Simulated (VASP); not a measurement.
# LaSb (F-43m) in VASP: a series of runs

The runs below take LaSb through single point, relaxation of cell and atoms, with r2SCAN, PBE.

All numbers are computed with VASP 6.6.1; they aren't measurements. Logs are shortened: lines on timing, memory, paths and dates and some standing lists are left out, and cuts for length are marked.

## (1) The cell of the first run

Symmetry: F-43m, No. 216, cubic system. The conventional cell has a = 7.274 Å, b = 7.274 Å, c = 7.274 Å, α = 90.00°, β = 90.00°, γ = 90.00°. La (site symmetry -43m) has 4 Sb at 3.15 Å within 4.1 Å. Sb (site symmetry -43m) has 4 La at 3.15 Å within 4.1 Å.

## (2) Single point, r2SCAN

POSCAR reads:

```
LaSb
1.0
    0.0000000000      3.6369725285      3.6369725285
    3.6369725285      0.0000000000      3.6369725285
    3.6369725285      3.6369725285      0.0000000000
La Sb
1 1
Direct
    0.0000000000      0.0000000000      0.0000000000
    0.2500000000      0.2500000000      0.2500000000
```

INCAR.step1 reads:

```
SYSTEM = LaSb
ALGO = Normal ; EDIFF = 1E-5
ENCUT = 550 ; GGA = PE
GGA_COMPAT = .False. ; ISMEAR = 0
LASPH = .True. ; LCHARG = .False.
LMAXMIX = 6 ; LREAL = .False.
LWAVE = .True. ; NBANDS = 15
NELM = 200 ; PREC = Accurate
SIGMA = 0.01
```

INCAR.step2 reads:

```
SYSTEM = LaSb
ALGO = Normal ; EDIFF = 1E-6
ENCUT = 550 ; GGA_COMPAT = .False.
ISIF = 2 ; ISMEAR = 0
ISTART = 1 ; LASPH = .True.
LCHARG = .False. ; LMAXMIX = 6
LMIXTAU = .True. ; LREAL = .False.
LWAVE = .False. ; METAGGA = R2SCAN
NBANDS = 15 ; NELM = 200
PREC = Accurate ; SIGMA = 0.01
```

KPOINTS reads:

```
k-points
0
Gamma
  6 6 6
  0 0 0
```

Potentials or basis: VASP PAW PBE potentials, release 64 (La, Sb).

Command:

```sh
$ cat potpaw_PBE.64/La/POTCAR potpaw_PBE.64/Sb/POTCAR > POTCAR
$ cp INCAR.step1 INCAR
$ mpirun -np 1 vasp_std > vasp.out
$ cp INCAR.step2 INCAR
$ mpirun -np 1 vasp_std > vasp.out
```

OUTCAR:

```text
SYSTEM = LaSb
   EDIFF = 1E-6
   ENCUT = 550
   ISIF = 2
   ISMEAR = 0
   ISTART = 1
   LASPH = .True.
   LREAL = .False.
   METAGGA = R2SCAN
   NELM = 200
   PREC = Accurate

 ion  position               nearest neighbor table
   1  0.000  0.000  0.000-   2 3.15   2 3.15   2 3.15   2 3.15
   2  0.250  0.250  0.250-   1 3.15   1 3.15   1 3.15   1 3.15

  LATTYP: Found a face centered cubic cell.
 ALAT       =     7.2739450570

  Lattice vectors:

 A1 = (   0.0000000000,   3.6369725285,   3.6369725285)
 A2 = (   3.6369725285,   0.0000000000,   3.6369725285)
 A3 = (   3.6369725285,   3.6369725285,   0.0000000000)

Analysis of symmetry for initial positions (statically):
=====================================================================
 Subroutine PRICEL returns:
 Original cell was already a primitive cell.

 Routine SETGRP: Setting up the symmetry group for a
 face centered cubic supercell.

 Subroutine GETGRP returns: Found 24 space group operations
 (whereof 24 operations were pure point group operations)
 out of a pool of 48 trial point group operations.

The static configuration has the point symmetry T_d .

Analysis of symmetry for dynamics (positions and initial velocities):
=====================================================================
 Subroutine PRICEL returns:
 Original cell was already a primitive cell.

 Routine SETGRP: Setting up the symmetry group for a
 face centered cubic supercell.

 Subroutine GETGRP returns: Found 24 space group operations
 (whereof 24 operations were pure point group operations)
 out of a pool of 48 trial point group operations.

The dynamic configuration has the point symmetry T_d .

 Subroutine INISYM returns: Found 24 space group operations
 (whereof 24 operations are pure point group operations),
 and found     1 'primitive' translations

----------------------------------------------------------------------------------------

                                     Primitive cell

  volume of cell :      96.2166

  direct lattice vectors                    reciprocal lattice vectors
     0.000000000  3.636972528  3.636972528    -0.137476980  0.137476980  0.137476980
     3.636972528  0.000000000  3.636972528     0.137476980 -0.137476980  0.137476980
     3.636972528  3.636972528  0.000000000     0.137476980  0.137476980 -0.137476980

  length of vectors
     5.143455876  5.143455876  5.143455876     0.238117114  0.238117114  0.238117114

  position of ions in fractional coordinates (direct lattice)
     0.000000000  0.000000000  0.000000000
[... 79 lines left out ...]
   PSTRESS=    0.0 pullay stress
   NELECT =      16.0000    total number of electrons
   NUPDOWN=      -1.0000    fix difference up-down
   EMIN   =  10.00;   EMAX   =-10.00  energy-range for DOS
   EFERMI =   0.00;   METHOD = LEGACY
   ISMEAR =     0;   SIGMA  =   0.01  broadening in eV -4-tet -1-fermi 0-gaus
   EFERMI_NEDOS =   21; number of points for ismear=-14 and -15
   IALGO  =     38    algorithm
   IMIX   =      4    mixing-type and parameters
     AMIX     =   0.40;   BMIX     =  1.00
     AMIX_MAG =   1.60;   BMIX_MAG =  1.00
  volume/ion in A,a.u.               =      48.11       324.65
  Fermi-wavevector in a.u.,A,eV,Ry     =   0.900253  1.701232 11.026928  0.810456
  Thomas-Fermi vector in A             =   2.023188
   LORBIT       =      0    0 simple, 1 ext, 2 COOP (PROOUT), +10 PAW based schemes
   METAGGA = R2SCAN    functional components
   LHFCALC =     F    Hartree Fock is set to
   AEXX    =    0.0000 exact exchange contribution
   IVDW    =     0    specifies the selected vdW correction
   LEPSILON=     F    determine dielectric tensor
   LRPA    =     F    only Hartree local field effects (RPA)
 non-spin polarized calculation
 Gauss-broadening in eV      SIGMA  =   0.01
  energy-cutoff  :      550.00
  volume of cell :       96.22
 maximum number of plane-waves:      2838
   NGX = 19   NGY = 19   NGZ = 19

 number of electron      16.0000000 magnetization

 Free energy of the ion-electron system (eV)
  ---------------------------------------------------
  ext. energy  EPLUGINS =         0.00000000
  ---------------------------------------------------
  free energy    TOTEN  =       -57.38004071 eV

  energy without entropy =      -57.38004071  energy(sigma->0) =      -57.38004071

 E-fermi :   3.2155     XC(G=0):  -8.1307

 val. band max:        3.1660095374   @ k =  -0.3333   0.5000   0.1667
 cond. band min:       4.7189859265   @ k =  -0.3333   0.5000   0.1667
 fundamental gap:      1.5529763891
 Fermi energy:         3.2155198318

 k-point     1 :       0.0000    0.0000    0.0000
  band No.  band energies     occupation
      1     -30.4370      2.00000
      2     -13.6576      2.00000
      3     -13.6576      2.00000
      4     -13.6575      2.00000
      5      -4.8643      2.00000
      6       2.2297      2.00000
      7       2.2297      2.00000
      8       2.2297      2.00000
      9       5.2217      0.00000
     10       5.8445      0.00000
     11       5.8445      0.00000
     12       5.8445      0.00000
     13       5.9425      0.00000
     14       5.9425      0.00000
[... 257 lines left out ...]
      2     -13.7830      2.00000
      3     -13.7084      2.00000
      4     -13.6979      2.00000
      5      -4.2521      2.00000
      6       1.8303      2.00000
      7       2.6439      2.00000
      8       3.1660      2.00000
      9       4.7190      0.00000
     10       5.6569      0.00000
     11       5.7790      0.00000
     12       5.8333      0.00000
     13       5.8732      0.00000
     14       5.9389      0.00000
     15       6.0032      0.00000

------------------------ aborting loop because EDIFF is reached ----------------------------------------

  FORCE on cell =-STRESS in cart. coord.  units (eV):
  Direction    XX          YY          ZZ          XY          YZ          ZX
  --------------------------------------------------------------------------------------
  -------------------------------------------------------------------------------------
  Total        0.0082104      0.0082104      0.0082104      0.0000000      0.0000000     -0.0000000
  in kB        0.1367176      0.1367176      0.1367176      0.0000000      0.0000000     -0.0000000
  external PRESSURE =       0.1367176 kB  Pullay stress =       0.0000000 kB

 VOLUME and BASIS-vectors are now :
 -----------------------------------------------------------------------------
  energy-cutoff  :      550.00
  volume of cell :       96.22
      direct lattice vectors                 reciprocal lattice vectors
     0.000000000  3.636972528  3.636972528    -0.137476980  0.137476980  0.137476980
     3.636972528  0.000000000  3.636972528     0.137476980 -0.137476980  0.137476980
     3.636972528  3.636972528  0.000000000     0.137476980  0.137476980 -0.137476980

 POSITION                                       TOTAL-FORCE (eV/Angst)
 -----------------------------------------------------------------------------------
      0.00000      0.00000      0.00000         0.000000      0.000000      0.000000
      1.81849      1.81849      1.81849        -0.000000     -0.000000     -0.000000
 -----------------------------------------------------------------------------------
    total drift:                                0.000000      0.000000      0.000000

  FREE ENERGIE OF THE ION-ELECTRON SYSTEM (eV)
  ---------------------------------------------------
  free  energy   TOTEN  =       -57.3800407147 eV

  energy  without entropy=      -57.3800407147  energy(sigma->0) =      -57.38004071
```

OUTCAR.step1:

```text
SYSTEM = LaSb
   EDIFF = 1E-5
   ENCUT = 550
   GGA = PE
   ISMEAR = 0
   LASPH = .True.
   LREAL = .False.
[... 497 lines left out ...]
      0.00000      0.00000      0.00000        -0.000000     -0.000000      0.000000
      1.81849      1.81849      1.81849         0.000000      0.000000     -0.000000
 -----------------------------------------------------------------------------------
    total drift:                               -0.000000     -0.000000     -0.000000

  FREE ENERGIE OF THE ION-ELECTRON SYSTEM (eV)
  ---------------------------------------------------
  free  energy   TOTEN  =       -10.4906678731 eV

  energy  without entropy=      -10.4906678731  energy(sigma->0) =      -10.49066787
```

OSZICAR.step1:

```text
N       E                     dE             d eps       ncg     rms          rms(c)
DAV:   1     0.141236352046E+03    0.14124E+03   -0.53746E+03   480   0.112E+03
DAV:   2     0.544434628958E+01   -0.13579E+03   -0.12651E+03   682   0.176E+02
DAV:   3    -0.981250656568E+01   -0.15257E+02   -0.14981E+02   665   0.981E+01
DAV:   4    -0.108453530563E+02   -0.10328E+01   -0.10294E+01   868   0.216E+01
DAV:   5    -0.108672222957E+02   -0.21869E-01   -0.21861E-01   671   0.324E+00    0.370E+00
DAV:   6    -0.105207363065E+02    0.34649E+00   -0.74633E-01   690   0.344E+00    0.236E+00
DAV:   7    -0.104781066242E+02    0.42630E-01   -0.45084E-01   762   0.310E+00    0.106E+00
DAV:   8    -0.104907045338E+02   -0.12598E-01   -0.83019E-02   936   0.239E+00    0.273E-01
DAV:   9    -0.104900825675E+02    0.62197E-03   -0.15351E-02   939   0.979E-01    0.147E-01
DAV:  10    -0.104904387009E+02   -0.35613E-03   -0.15485E-03   724   0.238E-01    0.608E-02
DAV:  11    -0.104906235156E+02   -0.18481E-03   -0.91681E-04   832   0.192E-01    0.323E-02
DAV:  12    -0.104906626745E+02   -0.39159E-04   -0.21430E-04   821   0.104E-01    0.116E-02
DAV:  13    -0.104906678731E+02   -0.51986E-05   -0.13560E-05   588   0.269E-02
   1 F= -.10490668E+02 E0= -.10490668E+02  d E =-.514214E-20
```

It took 3.9 min on 1 thread of Intel Xeon 8481C, shared host; peak memory 0.28 GiB.

Results:

| Property | Result |
| --- | --- |
| Free energy | -57.3800 eV |
| Pressure | 0.0 GPa |
| Band gap on the k mesh | 1.55 eV |

Caveat: the structure was generated, so it needn't be the stable form of LaSb; the PAW data sets were made with another functional, which shifts forces and pressure a little; spin-orbit coupling is left out, which moves the levels of the heavy elements. A k mesh can miss the band edges.

## (3) Relaxation of cell and atoms, PBE

This run uses another cell than the first one, of 59.16 Å³/atom.

INCAR reads:

```
PREC = Accurate
ENCUT = 500
EDIFF = 1E-7
ISMEAR = -1
SIGMA = 0.02
LREAL = F
LASPH = T
NELM = 200
ALGO = Normal
ISIF = 3
LWAVE = F
LCHARG = F
GGA = PE
IBRION = 2
NSW = 80
EDIFFG = -0.005
GGA_COMPAT = F
NELMIN = 4
LMAXMIX = 6
```

KPOINTS reads:

```
Automatic mesh
0
Gamma
  6 6 6
```

POSCAR reads:

```
LaSb
1.0
    0.0000000000      3.8965369668      3.8965369668
    3.8965369668      0.0000000000      3.8965369668
    3.8965369668      3.8965369668      0.0000000000
La Sb
1 1
Direct
    0.0000000000      0.0000000000      0.0000000000
    0.2500000000      0.2500000000      0.2500000000
```

Potentials or basis: VASP PAW PBE potentials, release 64 (La, Sb).

Command:

```sh
$ cat potpaw_PBE.64/La/POTCAR potpaw_PBE.64/Sb/POTCAR > POTCAR
$ mpirun -np 1 vasp_std > vasp.out
```

Wall time 9.2 min (1 thread of Intel Xeon 8481C, shared host); peak memory 0.26 GiB.

The run converged. Its results:

- Free energy: -10.4914 eV
- Relaxed volume: 48.26 Å³/atom
- Relaxed cell: a = 5.149 Å, b = 5.149 Å, c = 5.149 Å, α = 60.00°, β = 60.00°, γ = 60.00°
- Space group after relaxing (to 0.1 Å): F-43m (No. 216)
- Energy gained by relaxing: 177.5 meV/atom
- Ionic steps: 15
- Pressure after relaxing: 0.0 GPa
- Band gap on the k mesh: 1.32 eV

Step by step:
```
step  energy change (eV)  largest force (eV/Å)  pressure (GPa)  volume (Å³)
   1              0.0000                0.0000           -4.39       118.32
   2             -0.3385                0.0000            1.43        92.65
   3             -0.3551                0.0000            0.03        96.42
   4             -0.3550                0.0000           -0.11        96.83
   5             -0.3550                0.0000           -0.10        96.82
   6             -0.3550                0.0000           -0.09        96.79
   7             -0.3550                0.0000           -0.10        96.79
   8             -0.3550                0.0000           -0.10        96.79
   9             -0.3550                0.0000           -0.10        96.79
  10             -0.3550                0.0000           -0.10        96.79
  11             -0.3550                0.0000           -0.09        96.78
  12             -0.3550                0.0000           -0.08        96.76
  13             -0.3550                0.0000           -0.07        96.73
  14             -0.3550                0.0000           -0.05        96.66
  15             -0.3551                0.0000           -0.01        96.53
```

Final structure:
```cif
data_structure
_symmetry_space_group_name_H-M 'P 1'
_symmetry_Int_Tables_number 1
_cell_length_a 5.1490
_cell_length_b 5.1490
_cell_length_c 5.1490
_cell_angle_alpha 60.000
_cell_angle_beta 60.000
_cell_angle_gamma 60.000
_cell_volume 96.53
loop_
_atom_site_label
_atom_site_type_symbol
_atom_site_fract_x
_atom_site_fract_y
_atom_site_fract_z
_atom_site_occupancy
La1 La 0.00000 0.00000 0.00000 1
Sb1 Sb 0.25000 0.25000 0.25000 1
```

Levels at points of the mesh, in eV from the valence-band top:
```
           k point  band 6  band 7  band 8  band 9  band 10  band 11
(0.00, 0.00, 0.00)   -0.91   -0.91   -0.91    1.62     2.18     2.18
(0.50, 0.00, 0.00)   -1.20   -0.60   -0.60    2.02     2.09     2.10
(0.50, 0.50, 0.00)   -1.67   -0.02   -0.02    1.38     2.07     2.14
```

Caveat: the volume moved by over 15 % at a fixed basis, so the end points are rough; the structure was generated, so it needn't be the stable form of LaSb; spin-orbit coupling is left out, which moves the levels of the heavy elements. A k mesh can miss the band edges.

## (4) Single point, PBE

This run uses another cell than the first one, of 48.28 Å³/atom.

INCAR reads:

```
ALGO = Normal ; EDIFF = 1E-6
ENCUT = 500 ; GGA = PE
GGA_COMPAT = F ; ISIF = 2
ISMEAR = -1 ; LASPH = T
LCHARG = F ; LMAXMIX = 6
LREAL = F ; LWAVE = F
NBANDS = 15 ; NELM = 200
PREC = Accurate ; SIGMA = 0.02
```

KPOINTS reads:

```
k-points
0
Gamma
  6 6 6
```

POSCAR reads:

```
LaSb
1.0
    0.0000000000      3.6412677916      3.6412677916
    3.6412677916      0.0000000000      3.6412677916
    3.6412677916      3.6412677916      0.0000000000
La Sb
1 1
Direct
    0.0000000000      0.0000000000      0.0000000000
    0.2500000000      0.2500000000      0.2500000000
```

Potentials or basis: VASP PAW PBE potentials, release 64 (La, Sb).

Command:

```sh
$ cat potpaw_PBE.64/La/POTCAR potpaw_PBE.64/Sb/POTCAR > POTCAR
$ mpirun -np 1 vasp_std > vasp.out
```

OUTCAR:

```text
EDIFF = 1E-6
   ENCUT = 500
   GGA = PE
   ISIF = 2
   ISMEAR = -1
   LASPH = T
   LREAL = F
   NELM = 200
   PREC = Accurate

 ion  position               nearest neighbor table
   1  0.000  0.000  0.000-   2 3.15   2 3.15   2 3.15   2 3.15
   2  0.250  0.250  0.250-   1 3.15   1 3.15   1 3.15   1 3.15

  LATTYP: Found a face centered cubic cell.
 ALAT       =     7.2825355832

  Lattice vectors:
[... 462 lines left out ...]
     14       5.5620      0.00000
     15       5.6387      0.00000

------------------------ aborting loop because EDIFF is reached ----------------------------------------

  FORCE on cell =-STRESS in cart. coord.  units (eV):
  Direction    XX          YY          ZZ          XY          YZ          ZX
  --------------------------------------------------------------------------------------
  -------------------------------------------------------------------------------------
  Total       -0.0107326     -0.0107326     -0.0107326      0.0000000      0.0000000     -0.0000000
  in kB       -0.1780850     -0.1780850     -0.1780850      0.0000000      0.0000000     -0.0000000
  external PRESSURE =      -0.1780850 kB  Pullay stress =       0.0000000 kB

 VOLUME and BASIS-vectors are now :
 -----------------------------------------------------------------------------
  energy-cutoff  :      500.00
  volume of cell :       96.56
      direct lattice vectors                 reciprocal lattice vectors
     0.000000000  3.641267792  3.641267792    -0.137314811  0.137314811  0.137314811
     3.641267792  0.000000000  3.641267792     0.137314811 -0.137314811  0.137314811
     3.641267792  3.641267792  0.000000000     0.137314811  0.137314811 -0.137314811

 POSITION                                       TOTAL-FORCE (eV/Angst)
 -----------------------------------------------------------------------------------
      0.00000      0.00000      0.00000         0.000000      0.000000      0.000000
      1.82063      1.82063      1.82063        -0.000000     -0.000000     -0.000000
 -----------------------------------------------------------------------------------
    total drift:                                0.000000      0.000000      0.000000

  FREE ENERGIE OF THE ION-ELECTRON SYSTEM (eV)
  ---------------------------------------------------
  free  energy   TOTEN  =       -10.4904247094 eV

  energy  without entropy=      -10.4904247094  energy(sigma->0) =      -10.49042471
```

stdout:

```text
POSCAR found type information on POSCAR LaSb
 POSCAR found :  2 types and       2 ions
 scaLAPACK will be used
 LDA part: xc-table for (Slater+PW92), standard interpolation
 POSCAR, INCAR and KPOINTS ok, starting setup
 FFT: planning ... GRIDC
 FFT: planning ... GRID_SOFT
 FFT: planning ... GRID
 WAVECAR not read
 entering main loop
```

It took 34 s on 1 thread of Intel Xeon 8481C, shared host; peak memory 0.25 GiB.

Results:

| Property | Result |
| --- | --- |
| Free energy | -10.4904 eV |
| Pressure | 0.0 GPa |
| Band gap on the k mesh | 1.32 eV |

Levels at points of the mesh, in eV from the valence-band top:
```tsv
k point	band 5	band 6	band 7	band 8	band 9	band 10	band 11	band 12
(0.00, 0.00, 0.00)	-7.77	-0.91	-0.91	-0.91	1.62	2.18	2.18	2.18
(0.50, 0.00, 0.00)	-7.34	-1.20	-0.60	-0.60	2.02	2.09	2.10	2.10
(0.50, 0.50, 0.00)	-7.19	-1.66	-0.02	-0.02	1.38	2.07	2.14	2.18
```

Caveat: the structure was generated, so it needn't be the stable form of LaSb; spin-orbit coupling is left out, which moves the levels of the heavy elements.

## (5) Overview

| task | level | cell | cutoff (eV) | smearing | gap on the mesh (eV) | pressure (GPa) |
| --- | --- | --- | --- | --- | --- | --- |
| single point | r2SCAN | a = 5.143 Å, angles 60.0°, 2 atoms | 550 | gaussian 0.01 eV | 1.55 | 0.0 |
| relaxation of cell and atoms | PBE | relaxed from a = 5.511 Å, angles 60.0°, 2 atoms | 500 | fermi-dirac 0.02 eV | 1.32 | 0.0 |
| single point | PBE | a = 5.150 Å, angles 60.0°, 2 atoms | 500 | fermi-dirac 0.02 eV | 1.32 | 0.0 |

Alike in all rows: potentials or basis VASP PAW PBE potentials, release 64 (La, Sb); no spin polarisation; k mesh 6 × 6 × 6.

Caveats: the structure was generated, so it needn't be the stable form of LaSb; spin-orbit coupling is left out, which moves the levels of the heavy elements; the PAW data sets were made with another functional, which shifts forces and pressure a little (at least some runs); the volume moved by over 15 % at a fixed basis, so the end points are rough (at least some runs).

Absolute energies hang on the potentials; compare differences alone.
